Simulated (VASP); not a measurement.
```
SnS2
1.0
   14.79090     0.00000     0.00000
   -7.39545    12.80929     0.00000
    0.00000     0.00000    13.57889
Sn S
32 64
Direct
  0.08333   0.16667   0.62491
  0.16667   0.08333   0.12491
  0.08333   0.41667   0.62491
  0.16667   0.33333   0.12491
  0.08333   0.66667   0.62491
  0.16667   0.58333   0.12491
  0.08333   0.91667   0.62491
  0.16667   0.83333   0.12491
  0.33333   0.16667   0.62491
  0.41667   0.08333   0.12491
  0.33333   0.41667   0.62491
  0.41667   0.33333   0.12491
  0.33333   0.66667   0.62491
  0.41667   0.58333   0.12491
  0.33333   0.91667   0.62491
  0.41667   0.83333   0.12491
  0.58333   0.16667   0.62491
  0.66667   0.08333   0.12491
  0.58333   0.41667   0.62491
  0.66667   0.33333   0.12491
  0.58333   0.66667   0.62491
  0.66667   0.58333   0.12491
  0.58333   0.91667   0.62491
  0.66667   0.83333   0.12491
  0.83333   0.16667   0.62491
  0.91667   0.08333   0.12491
  0.83333   0.41667   0.62491
  0.91667   0.33333   0.12491
  0.83333   0.66667   0.62491
  0.91667   0.58333   0.12491
  0.83333   0.91667   0.62491
  0.91667   0.83333   0.12491
  0.16667   0.08333   0.73347
  0.08333   0.16667   0.23347
  0.00000   0.00000   0.01662
  0.00000   0.00000   0.51662
  0.16667   0.33333   0.73347
  0.08333   0.41667   0.23347
  0.00000   0.25000   0.01662
  0.00000   0.25000   0.51662
  0.16667   0.58333   0.73347
  0.08333   0.66667   0.23347
  0.00000   0.50000   0.01662
  0.00000   0.50000   0.51662
  0.16667   0.83333   0.73347
  0.08333   0.91667   0.23347
  0.00000   0.75000   0.01662
  0.00000   0.75000   0.51662
  0.41667   0.08333   0.73347
  0.33333   0.16667   0.23347
  0.25000   0.00000   0.01662
  0.25000   0.00000   0.51662
  0.41667   0.33333   0.73347
  0.33333   0.41667   0.23347
  0.25000   0.25000   0.01662
  0.25000   0.25000   0.51662
  0.41667   0.58333   0.73347
  0.33333   0.66667   0.23347
  0.25000   0.50000   0.01662
  0.25000   0.50000   0.51662
  0.41667   0.83333   0.73347
  0.33333   0.91667   0.23347
  0.25000   0.75000   0.01662
  0.25000   0.75000   0.51662
  0.66667   0.08333   0.73347
  0.58333   0.16667   0.23347
  0.50000   0.00000   0.01662
  0.50000   0.00000   0.51662
  0.66667   0.33333   0.73347
  0.58333   0.41667   0.23347
  0.50000   0.25000   0.01662
  0.50000   0.25000   0.51662
  0.66667   0.58333   0.73347
  0.58333   0.66667   0.23347
  0.50000   0.50000   0.01662
  0.50000   0.50000   0.51662
  0.66667   0.83333   0.73347
  0.58333   0.91667   0.23347
  0.50000   0.75000   0.01662
  0.50000   0.75000   0.51662
  0.91667   0.08333   0.73347
  0.83333   0.16667   0.23347
  0.75000   0.00000   0.01662
  0.75000   0.00000   0.51662
  0.91667   0.33333   0.73347
  0.83333   0.41667   0.23347
  0.75000   0.25000   0.01662
  0.75000   0.25000   0.51662
  0.91667   0.58333   0.73347
  0.83333   0.66667   0.23347
  0.75000   0.50000   0.01662
  0.75000   0.50000   0.51662
  0.91667   0.83333   0.73347
  0.83333   0.91667   0.23347
  0.75000   0.75000   0.01662
  0.75000   0.75000   0.51662
```

Computed with PBE GGA, VASP's PBE PAW potentials (set 64) (plane waves; VASP). Run with PREC = Normal, LREAL = Auto, 400 eV cut-off, 1×1×1 Γ-centred mesh, Gaussian smearing of 0.050 eV, potentials Sn S.

The supercell is sampled at Γ alone, which is coarse: total energies, pressure and levels can be off, energies of defects by several tenths of an eV.

Task: Predict the energy per atom (σ→0).

Result: 
The energy per atom (σ→0) is -423.9 kJ/mol of atoms.

Total energies compare only between runs with the same potentials, cut-off and functional.

The cell is a supercell, built from a database entry that may be metastable or hypothetical.
